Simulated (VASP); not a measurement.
Here is the system:

```
CELL_PARAMETERS angstrom
     14.30101     0.00000     0.00000
     -7.15050    12.38504     0.00000
      0.00000     0.00000    12.76360
ATOMIC_POSITIONS crystal
  Pt 0.00000 0.00000 0.00000
  Pt 0.00000 0.00000 0.50000
  Pt 0.00000 0.25000 0.00000
  Pt 0.00000 0.25000 0.50000
  Pt 0.00000 0.50000 0.00000
  Pt 0.00000 0.50000 0.50000
  Pt 0.00000 0.75000 0.00000
  Pt 0.00000 0.75000 0.50000
  Pt 0.25000 0.00000 0.00000
  Pt 0.25000 0.00000 0.50000
  Pt 0.25000 0.25000 0.00000
  Pt 0.25000 0.25000 0.50000
  Pt 0.25000 0.50000 0.00000
  Pt 0.25000 0.50000 0.50000
  Pt 0.25000 0.75000 0.00000
  Pt 0.25000 0.75000 0.50000
  Pt 0.50000 0.00000 0.00000
  Pt 0.50000 0.00000 0.50000
  Pt 0.50000 0.25000 0.00000
  Pt 0.50000 0.25000 0.50000
  Pt 0.50000 0.50000 0.00000
  Pt 0.50000 0.75000 0.00000
  Pt 0.50000 0.75000 0.50000
  Pt 0.75000 0.00000 0.00000
  Pt 0.75000 0.00000 0.50000
  Pt 0.75000 0.25000 0.00000
  Pt 0.75000 0.25000 0.50000
  Pt 0.75000 0.50000 0.00000
  Pt 0.75000 0.50000 0.50000
  Pt 0.75000 0.75000 0.00000
  Pt 0.75000 0.75000 0.50000
  S  0.16667 0.08333 0.38983
  S  0.08333 0.16667 0.11017
  S  0.16667 0.08333 0.88983
  S  0.08333 0.16667 0.61017
  S  0.16667 0.33333 0.38983
  S  0.08333 0.41667 0.11017
  S  0.16667 0.33333 0.88983
  S  0.08333 0.41667 0.61017
  S  0.16667 0.58333 0.38983
  S  0.08333 0.66667 0.11017
  S  0.16667 0.58333 0.88983
  S  0.08333 0.66667 0.61017
  S  0.16667 0.83333 0.38983
  S  0.08333 0.91667 0.11017
  S  0.16667 0.83333 0.88983
  S  0.08333 0.91667 0.61017
  S  0.41667 0.08333 0.38983
  S  0.33333 0.16667 0.11017
  S  0.41667 0.08333 0.88983
  S  0.33333 0.16667 0.61017
  S  0.42063 0.33602 0.39411
  S  0.33333 0.41667 0.11017
  S  0.41667 0.33333 0.88983
  S  0.33110 0.41583 0.60687
  S  0.41778 0.58289 0.38896
  S  0.33333 0.66667 0.11017
  S  0.41667 0.58333 0.88983
  S  0.33333 0.66667 0.61017
  S  0.41667 0.83333 0.38983
  S  0.33333 0.91667 0.11017
  S  0.41667 0.83333 0.88983
  S  0.33333 0.91667 0.61017
  S  0.66667 0.08333 0.38983
  S  0.58333 0.16667 0.11017
  S  0.66667 0.08333 0.88983
  S  0.58333 0.16667 0.61017
  S  0.66667 0.33333 0.38983
  S  0.58333 0.41667 0.11017
  S  0.66667 0.33333 0.88983
  S  0.57996 0.41370 0.61087
  S  0.66661 0.58183 0.38622
  S  0.58333 0.66667 0.11017
  S  0.50300 0.49951 0.50256
  S  0.66667 0.58333 0.88983
  S  0.58384 0.66827 0.61326
  S  0.66667 0.83333 0.38983
  S  0.58333 0.91667 0.11017
  S  0.66667 0.83333 0.88983
  S  0.58333 0.91667 0.61017
  S  0.91667 0.08333 0.38983
  S  0.83333 0.16667 0.11017
  S  0.91667 0.08333 0.88983
  S  0.83333 0.16667 0.61017
  S  0.91667 0.33333 0.38983
  S  0.83333 0.41667 0.11017
  S  0.91667 0.33333 0.88983
  S  0.83333 0.41667 0.61017
  S  0.91667 0.58333 0.38983
  S  0.83333 0.66667 0.11017
  S  0.91667 0.58333 0.88983
  S  0.83333 0.66667 0.61017
  S  0.91667 0.83333 0.38983
  S  0.83333 0.91667 0.11017
  S  0.91667 0.83333 0.88983
  S  0.83333 0.91667 0.61017
```
Cell charge +1.

These are PBE GGA, VASP's PBE PAW potentials (set 64) (plane waves; VASP) values and carry that method's errors. Numerical set-up: PREC = Normal, LREAL = Auto, ISYM = 0, NELECT = 699.0, EDIFF = 1E-5, 400 eV cut-off, 1×1×1 Γ-centred mesh, Gaussian smearing of 0.050 eV, potentials Pt S. The cell's moment is fixed (NUPDOWN = 1).

The cell is charged, with a uniform compensating background. The supercell is sampled at Γ alone, which is coarse: total energies, pressure and levels can be off, energies of defects by several tenths of an eV. The run has a spin-polarised start.

**Question.** The ions are relaxed. Give the cell that the relaxation ends in.

**Answer.** 
```
CELL_PARAMETERS angstrom
     14.30101     0.00000     0.00000
     -7.15050    12.38504     0.00000
      0.00000     0.00000    12.76360
ATOMIC_POSITIONS crystal
  Pt 0.99999 0.00000 0.00000
  Pt 0.00012 0.99999 0.49980
  Pt 0.99998 0.24999 0.00002
  Pt 0.00056 0.25020 0.49968
  Pt 0.99999 0.50000 0.00000
  Pt 0.00008 0.49995 0.49991
  Pt 0.00001 0.75000 0.99999
  Pt 0.99951 0.74966 0.50015
  Pt 0.24999 0.99999 0.99999
  Pt 0.25028 0.00046 0.50022
  Pt 0.24997 0.24997 0.00000
  Pt 0.25253 0.25250 0.50001
  Pt 0.24996 0.50000 0.00000
  Pt 0.25247 0.49990 0.49994
  Pt 0.24999 0.75001 0.99999
  Pt 0.25021 0.74962 0.50011
  Pt 0.49999 0.00000 0.00000
  Pt 0.50002 0.99988 0.49999
  Pt 0.50000 0.24997 0.99999
  Pt 0.50010 0.25249 0.50026
  Pt 0.50000 0.50000 0.00000
  Pt 0.50000 0.75003 0.00000
  Pt 0.50007 0.74761 0.50001
  Pt 0.75000 0.00001 0.00001
  Pt 0.74981 0.99942 0.49983
  Pt 0.75000 0.24999 0.00001
  Pt 0.74975 0.25009 0.49994
  Pt 0.75002 0.50000 0.00001
  Pt 0.74766 0.49989 0.50027
  Pt 0.75002 0.75003 0.00000
  Pt 0.74770 0.74768 0.50012
  S  0.16800 0.08551 0.40444
  S  0.08334 0.16669 0.09619
  S  0.16668 0.08334 0.90381
  S  0.08552 0.16775 0.59524
  S  0.16755 0.33366 0.40275
  S  0.08334 0.41665 0.09620
  S  0.16664 0.33332 0.90380
  S  0.08555 0.41763 0.59523
  S  0.16785 0.58228 0.40438
  S  0.08333 0.66668 0.09620
  S  0.16669 0.58334 0.90381
  S  0.08348 0.66691 0.59597
  S  0.16662 0.83320 0.40404
  S  0.08333 0.91666 0.09620
  S  0.16667 0.83333 0.90378
  S  0.08345 0.91643 0.59585
  S  0.41769 0.08551 0.40469
  S  0.33332 0.16665 0.09620
  S  0.41665 0.08334 0.90380
  S  0.33367 0.16740 0.59715
  S  0.41706 0.33383 0.40134
  S  0.33332 0.41666 0.09619
  S  0.41665 0.33332 0.90381
  S  0.33287 0.41644 0.59938
  S  0.41699 0.58310 0.40132
  S  0.33332 0.66667 0.09620
  S  0.41665 0.58334 0.90381
  S  0.33365 0.66615 0.59706
  S  0.41757 0.83202 0.40437
  S  0.33332 0.91666 0.09619
  S  0.41665 0.83330 0.90380
  S  0.33305 0.91637 0.59592
  S  0.66701 0.08335 0.40404
  S  0.58334 0.16669 0.09619
  S  0.66667 0.08334 0.90379
  S  0.58228 0.16758 0.59551
  S  0.66634 0.33357 0.40323
  S  0.58334 0.41666 0.09619
  S  0.66667 0.33332 0.90379
  S  0.58378 0.41627 0.59978
  S  0.66639 0.58312 0.40152
  S  0.58333 0.66668 0.09619
  S  0.50013 0.50027 0.50067
  S  0.66668 0.58334 0.90381
  S  0.58378 0.66756 0.59950
  S  0.66638 0.83261 0.40286
  S  0.58334 0.91665 0.09619
  S  0.66667 0.83335 0.90380
  S  0.58238 0.91447 0.59551
  S  0.91648 0.08340 0.40394
  S  0.83333 0.16667 0.09621
  S  0.91666 0.08334 0.90380
  S  0.83351 0.16655 0.59598
  S  0.91647 0.33299 0.40403
  S  0.83330 0.41665 0.09619
  S  0.91666 0.33332 0.90380
  S  0.83238 0.41750 0.59554
  S  0.91453 0.58231 0.40442
  S  0.83335 0.66667 0.09620
  S  0.91665 0.58334 0.90380
  S  0.83276 0.66634 0.59727
  S  0.91462 0.83203 0.40434
  S  0.83330 0.91666 0.09620
  S  0.91665 0.83331 0.90380
  S  0.83248 0.91471 0.59541
```
Cell charge +1. The cell ends with 1.00 μB, on the first 30 sites 0.00 0.00 0.00 0.00 0.00 0.00 0.00 0.00 0.00 0.00 0.00 0.03 0.00 0.03 0.00 0.00 0.00 0.00 0.00 0.03 0.00 0.00 0.03 0.00 0.00 0.00 0.00 0.00 0.03 0.00 μB.

**Question.** How much energy does the relaxation gain?

**Answer.** The energy (σ→0) changes by -118.5 meV/atom, in 12 ionic steps. This is not the relaxation energy of the defect alone: the host's sulphur layers start too far from the platinum planes and move towards them throughout the cell, also far from the defect.

The cell is a supercell with a defect, built from a database entry that may be metastable or hypothetical: S_Pt, charge +1.
